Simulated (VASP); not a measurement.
These are PBE GGA + U (Dudarev), VASP's PBE PAW potentials (set 64) (plane waves; VASP 6.6.1) values and carry that method's errors.

VASP ran on this input.

INCAR:
```
! general
SYSTEM    = VN
PREC      = Accurate
ENCUT     = 520
LREAL     = .False.
LASPH     = .True.

! electronic loop
EDIFF     = 1E-6
NELM      = 100
ALGO      = Normal
LMAXMIX   = 2

! smearing
ISMEAR    = 1
SIGMA     = 0.1

! functional
GGA       = PE

! DFT+U
LDAU      = .True.
LDAUTYPE  = 2
LDAUL     = 2 -1
LDAUU     = 5.0 0
LDAUJ     = 0 0
LDAUPRINT = 1

! ions
ISIF      = 2

! output
LWAVE     = .False.
LCHARG    = .False.
LORBIT    = 10
```

File KPOINTS:
```
Automatic mesh
0
Gamma
13 13 13
0 0 0
```

### POSCAR
```
VN
1
    0.0000000000     2.1114000000     2.1114000000
    2.1114000000     0.0000000000     2.1114000000
    2.1114000000     2.1114000000     0.0000000000
V N
1 1
Direct
  0.0000000000   0.0000000000   0.0000000000
  0.5000000000   0.5000000000   0.5000000000
```

POTCAR, in this order: V_sv N (PBE.64 set). Program: vasp_std.

Q: Predict the energy per atom (σ→0), pressure, band gap (on the k-mesh).

A: 
- energy per atom (σ→0) = -6.993 eV/atom
- band gap (on the k-mesh) = none (metal, semimetal or under 0.01 eV)
- pressure = -8.18 GPa

### OSZICAR
```
...
DAV:   9    -0.139900021932E+02    0.16354E-02   -0.26384E-02  2409   0.174E+00    0.651E-01
DAV:  10    -0.139849861256E+02    0.50161E-02   -0.14153E-02  2544   0.177E+00    0.211E-01
DAV:  11    -0.139848017569E+02    0.18437E-03   -0.18741E-03  2314   0.537E-01    0.711E-02
DAV:  12    -0.139847969971E+02    0.47598E-05   -0.10254E-04  2244   0.140E-01    0.290E-02
DAV:  13    -0.139847943920E+02    0.26051E-05   -0.23074E-05  2624   0.418E-02    0.119E-02
DAV:  14    -0.139847929564E+02    0.14356E-05   -0.31072E-06  1693   0.247E-02    0.197E-03
DAV:  15    -0.139847929563E+02    0.94133E-10   -0.33132E-07  1092   0.788E-03
   1 F= -.13984793E+02 E0= -.13985205E+02  d E =0.123591E-02
```

The compound is VN in the rock salt structure, which distorts at low temperature. The cell was not relaxed: it was held fixed at a lattice constant somewhat larger than the measured one, and the negative pressure means that it would shrink at this level. The run is one of a series of settings (LDAU = .TRUE., LDAUJ = 0 0, LDAUL = 2 -1, LDAUTYPE = 2, LDAUU = 5.0 0, LMAXMIX = 2 against the base run), some of them coarse on purpose. The run is not spin-polarised, so no magnetic state was tried. VASP warned that the highest band is occupied, so more bands are needed.
